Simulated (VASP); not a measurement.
Output of a VASP run:

File OUTCAR:
```
 ion  position               nearest neighbor table
   1  0.500  0.000  0.292-   8 2.47   8 2.47   8 2.47   8 2.47   9 2.47   9 2.47   2 2.85   2 2.85
  LATTYP: Found a simple orthorhombic cell.
 ALAT       =     2.8511760628
 B/A-ratio  =     1.4142136364
 C/A-ratio  =    10.1945027974
 Subroutine PRICEL returns:
 Original cell was already a primitive cell.
 Subroutine GETGRP returns: Found  8 space group operations
The static configuration has the point symmetry D_2h.
The dynamic configuration has the point symmetry D_2h.
 Subroutine INISYM returns: Found  8 space group operations
 Subroutine IBZKPT returns following result:
 Found     24 irreducible k-points:

 Following reciprocal coordinates:
            Coordinates               Weight
  0.000000  0.000000  0.000000      1.000000
  0.100000  0.000000  0.000000      2.000000
  0.200000  0.000000  0.000000      2.000000
  0.300000  0.000000  0.000000      2.000000
  0.400000  0.000000  0.000000      2.000000
  0.500000  0.000000  0.000000      1.000000
  0.000000  0.142857  0.000000      2.000000
  0.100000  0.142857  0.000000      4.000000
  0.200000  0.142857  0.000000      4.000000
  0.300000  0.142857  0.000000      4.000000
  0.400000  0.142857  0.000000      4.000000
  0.500000  0.142857  0.000000      2.000000
  0.000000  0.285714  0.000000      2.000000
  0.100000  0.285714  0.000000      4.000000
  0.200000  0.285714  0.000000      4.000000
  0.300000  0.285714  0.000000      4.000000
  0.400000  0.285714  0.000000      4.000000
  0.500000  0.285714  0.000000      2.000000
  0.000000  0.428571  0.000000      2.000000
  0.100000  0.428571  0.000000      4.000000
  0.200000  0.428571  0.000000      4.000000
  0.300000  0.428571  0.000000      4.000000
  0.400000  0.428571  0.000000      4.000000
  0.500000  0.428571  0.000000      2.000000
   k-points           NKPTS =     24   k-points in BZ     NKDIM =     24   number of bands    NBANDS=     50
   number of dos      NEDOS =    301   number of ions     NIONS =     14
   total plane-waves  NPLWV =  40320
   dimension x,y,z NGX =    14 NGY =   20 NGZ =  144
   dimension x,y,z NGXF=    28 NGYF=   40 NGZF=  288
   ions per type =               7   7
   PREC   = normal    normal or accurate (medium, high low for compatibility)
   ISTART =      0    job   : 0-new  1-cont  2-samecut
   ICHARG =      2    charge: 1-file 2-atom 10-const
   ISPIN  =      1    spin polarized calculation?
   LNONCOLLINEAR =      F non collinear calculations
   LSORBIT =      F    spin-orbit coupling
   INIWAV =      1    electr: 0-lowe 1-rand  2-diag
   ENCUT  =  400.0 eV  29.40 Ry    5.42 a.u.   4.65  6.58 47.40*2*pi/ulx,y,z
   NELM   =    100;   NELMIN=  4; NELMDL= -5     # of ELM steps
   EDIFF  = 0.1E-04   stopping-criterion for ELM
   LREAL  =      F    real-space projection
   NLSPLINE    = F    spline interpolate recip. space projectors
   LMAXMIX     =    4 max onsite mixed and CHGCAR
   VOSKOWN=      0    Vosko Wilk Nusair interpolation
   EDIFFG = -.3E-01   stopping-criterion for IOM
   NSW    =     50    number of steps for IOM
   NBLOCK =      1;   KBLOCK =     50    inner block; outer block
   IBRION =      2    ionic relax: 0-MD 1-quasi-New 2-CG
   NFREE  =      1    steps in history (QN), initial steepest desc. (CG)
   ISIF   =      2    stress and relaxation
   ISYM   =      2    0-nonsym 1-usesym 2-fastsym
   TEIN   =    0.0    initial temperature
   TEBEG  =    0.0;   TEEND  =   0.0 temperature during run
   SMASS  =  -3.00    Nose mass-parameter (am)
   PSTRESS=    0.0 pullay stress
   NELECT =      84.0000    total number of electrons
   EFERMI =   0.00;   METHOD = LEGACY
   ISMEAR =     1;   SIGMA  =   0.10  broadening in eV -4-tet -1-fermi 0-gaus
   IALGO  =     38    algorithm
   LDIAG  =      T    sub-space diagonalisation (order eigenvalues)
   IMIX   =      4    mixing-type and parameters
     AMIX     =   0.40;   BMIX     =  1.00
     AMIX_MAG =   1.60;   BMIX_MAG =  1.00
...
```

**OSZICAR**
```
...
       N       E                     dE             d eps       ncg     rms          rms(c)
DAV:   1    -0.808662679745E+02   -0.47954E-02   -0.10182E+00  2408   0.446E+00    0.291E-01
DAV:   2    -0.808914524383E+02   -0.25184E-01   -0.10163E-01  3672   0.517E+00    0.174E+00
DAV:   3    -0.808674779652E+02    0.23974E-01   -0.60904E-02  4000   0.449E+00    0.240E-01
DAV:   4    -0.808678271332E+02   -0.34917E-03   -0.75352E-03  3744   0.108E+00    0.282E-01
DAV:   5    -0.808675497406E+02    0.27739E-03   -0.32163E-03  3538   0.928E-01    0.173E-01
DAV:   6    -0.808673870261E+02    0.16271E-03   -0.90974E-04  3666   0.400E-01    0.857E-02
DAV:   7    -0.808677896443E+02   -0.40262E-03   -0.16524E-03  3806   0.741E-01    0.231E-01
DAV:   8    -0.808673620403E+02    0.42760E-03   -0.11032E-03  3922   0.602E-01    0.182E-02
DAV:   9    -0.808673762973E+02   -0.14257E-04   -0.96471E-05  2906   0.701E-02    0.185E-02
DAV:  10    -0.808673759488E+02    0.34841E-06   -0.20834E-05  1414   0.758E-02
   5 F= -.80867376E+02 E0= -.80866257E+02  d E =-.187735E-01
       N       E                     dE             d eps       ncg     rms          rms(c)
DAV:   1    -0.808696063988E+02   -0.22301E-02   -0.11948E+00  2400   0.470E+00    0.142E-01
DAV:   2    -0.808707223977E+02   -0.11160E-02   -0.12178E-02  3622   0.104E+00    0.241E-01
DAV:   3    -0.808705454208E+02    0.17698E-03   -0.36676E-03  3530   0.109E+00    0.197E-01
DAV:   4    -0.808704493174E+02    0.96103E-04   -0.22583E-03  3862   0.720E-01    0.161E-01
DAV:   5    -0.808704588911E+02   -0.95736E-05   -0.18118E-03  4160   0.684E-01    0.173E-01
DAV:   6    -0.808702568534E+02    0.20204E-03   -0.98274E-04  3902   0.499E-01    0.560E-02
DAV:   7    -0.808703814000E+02   -0.12455E-03   -0.56021E-04  3750   0.379E-01    0.141E-01
DAV:   8    -0.808702542620E+02    0.12714E-03   -0.38005E-04  3710   0.353E-01    0.257E-02
DAV:   9    -0.808702477174E+02    0.65446E-05   -0.28621E-05  1738   0.838E-02
   6 F= -.80870248E+02 E0= -.80869281E+02  d E =-.287177E-02
       N       E                     dE             d eps       ncg     rms          rms(c)
DAV:   1    -0.808704426190E+02   -0.18836E-03   -0.25467E-01  2400   0.217E+00    0.640E-02
DAV:   2    -0.808706682481E+02   -0.22563E-03   -0.23572E-03  3672   0.476E-01    0.116E-01
DAV:   3    -0.808706132496E+02    0.54999E-04   -0.71865E-04  3586   0.481E-01    0.819E-02
DAV:   4    -0.808706184780E+02   -0.52284E-05   -0.47892E-04  3760   0.318E-01    0.838E-02
DAV:   5    -0.808705921939E+02    0.26284E-04   -0.32038E-04  3682   0.308E-01    0.568E-02
DAV:   6    -0.808705763621E+02    0.15832E-04   -0.18037E-04  3540   0.196E-01    0.264E-02
DAV:   7    -0.808705753707E+02    0.99142E-06   -0.32444E-05  1856   0.794E-02
   7 F= -.80870575E+02 E0= -.80869669E+02  d E =-.319942E-02
       N       E                     dE             d eps       ncg     rms          rms(c)
DAV:   1    -0.808706979704E+02   -0.12161E-03   -0.91434E-03  2432   0.457E-01    0.462E-02
DAV:   2    -0.808713010290E+02   -0.60306E-03   -0.25024E-03  3498   0.891E-01    0.288E-01
DAV:   3    -0.808706958032E+02    0.60523E-03   -0.13961E-03  3682   0.674E-01    0.345E-02
DAV:   4    -0.808707155709E+02   -0.19768E-04   -0.12178E-04  3658   0.153E-01    0.452E-02
DAV:   5    -0.808707024982E+02    0.13073E-04   -0.40835E-05  1762   0.118E-01    0.195E-02
DAV:   6    -0.808707039610E+02   -0.14628E-05   -0.20451E-05  1450   0.814E-02
   8 F= -.80870704E+02 E0= -.80869812E+02  d E =-.128590E-03
```

File OUTCAR:
```
------------------------ aborting loop because EDIFF is reached ----------------------------------------
  FORCE on cell =-STRESS in cart. coord.  units (eV):
  Direction    XX          YY          ZZ          XY          YZ          ZX
  --------------------------------------------------------------------------------------
  Total       -5.6845001     -3.5107689     -0.1488494      0.0000000      0.0000000      0.0000000
  in kB      -27.2552196    -16.8329274     -0.7136814      0.0000000      0.0000000      0.0000000
  external PRESSURE =     -14.9339428 kB  Pullay stress =       0.0000000 kB
  volume of cell :      334.16
      direct lattice vectors                 reciprocal lattice vectors
     2.851176063  0.000000000  0.000000000     0.350732462  0.000000000  0.000000000
     0.000000000  4.032172068  0.000000000     0.000000000  0.248005289  0.000000000
     0.000000000  0.000000000 29.066322348     0.000000000  0.000000000  0.034404077
 POSITION                                       TOTAL-FORCE (eV/Angst)
 -----------------------------------------------------------------------------------
      1.42559      0.00000      8.37875        -0.000000      0.000000     -0.001148
      1.42559      2.01609     10.49728        -0.000000      0.000000     -0.007964
      1.42559      4.03217     12.50843        -0.000000      0.000000     -0.001346
      1.42559      2.01609     14.53316        -0.000000      0.000000     -0.000000
      1.42559      0.00000     16.55789        -0.000000      0.000000      0.001346
      1.42559      2.01609     18.56904        -0.000000      0.000000      0.007964
      1.42559      0.00000     20.68757        -0.000000      0.000000      0.001148
      0.00000      2.01609      8.57277         0.000000      0.000000      0.000247
      0.00000      0.00000     10.52156        -0.000000     -0.000000     -0.010866
      0.00000      2.01609     12.52959        -0.000000     -0.000000     -0.008360
      0.00000      0.00000     14.53316        -0.000000      0.000000     -0.000000
      0.00000      2.01609     16.53673        -0.000000     -0.000000      0.008360
      0.00000      0.00000     18.54476        -0.000000      0.000000      0.010866
      2.85118      2.01609     20.49355        -0.000000      0.000000     -0.000247
 -----------------------------------------------------------------------------------
    total drift:                                0.000000      0.000000      0.000000
  FREE ENERGIE OF THE ION-ELECTRON SYSTEM (eV)
  ---------------------------------------------------
  free  energy   TOTEN  =       -80.8707039610 eV

  energy  without entropy=      -80.8680291530  energy(sigma->0) =      -80.86981236

 reached required accuracy - stopping structural energy minimisation
```
(Selected blocks of OUTCAR.)

### POSCAR
```
CoAl(110) slab
1
    2.8511760628     0.0000000000     0.0000000000
    0.0000000000     4.0321720678     0.0000000000
    0.0000000000     0.0000000000    29.0663223480
Al Co
7 7
Direct
  0.5000000000   0.0000000000   0.2919150000
  0.5000000000   0.5000000000   0.3612770000
  0.5000000000   0.0000000000   0.4306380000
  0.5000000000   0.5000000000   0.5000000000
  0.5000000000   0.0000000000   0.5693620000
  0.5000000000   0.5000000000   0.6387230000
  0.5000000000   0.0000000000   0.7080850000
  0.0000000000   0.5000000000   0.2919150000
  0.0000000000   0.0000000000   0.3612770000
  0.0000000000   0.5000000000   0.4306380000
  0.0000000000   0.0000000000   0.5000000000
  0.0000000000   0.5000000000   0.5693620000
  0.0000000000   0.0000000000   0.6387230000
  0.0000000000   0.5000000000   0.7080850000
```

### Question
Reconstruct the remaining input files.

### Answer
One answer among several that fit: the input of the run itself, PBE GGA, plane waves, VASP's PBE PAW potentials (set 64).

**KPOINTS**
```
Automatic mesh
0
Gamma
10 7 1
0 0 0
```

**INCAR**
```
LMAXMIX  =  4   # l cut-off of mixed one-centre charges
GGA  =  PE
NSW  =  50   # most ionic steps
EDIFF  =  1E-5   # SCF stop (eV)
EDIFFG  =  -0.03   # ionic stop
SIGMA  =  0.1   # width (eV)
IBRION  =  2   # conjugate gradients
LASPH  =  .TRUE.
DIPOL  =  0.5 0.5 0.5
LCHARG  =  .FALSE.
LREAL  =  .FALSE.
NELM  =  100   # most electronic steps
LWAVE  =  .TRUE.
ISIF  =  2   # forces and stress, cell fixed
SYSTEM  =  CoAl(110) slab
ENCUT  =  400   # plane-wave cut-off (eV)
IDIPOL  =  3
ALGO  =  Normal   # blocked Davidson
LDIPOL  =  .TRUE.
PREC  =  Normal
ISMEAR  =  1   # Methfessel-Paxton
NELMIN  =  4
```

POTCAR, in this order: Al Co (PBE.64 set). Program: vasp_std.

The cell is a thin slab with vacuum, built from CoAl (CsCl type): (110) face. The run is not spin-polarised, so no magnetic state was tried.
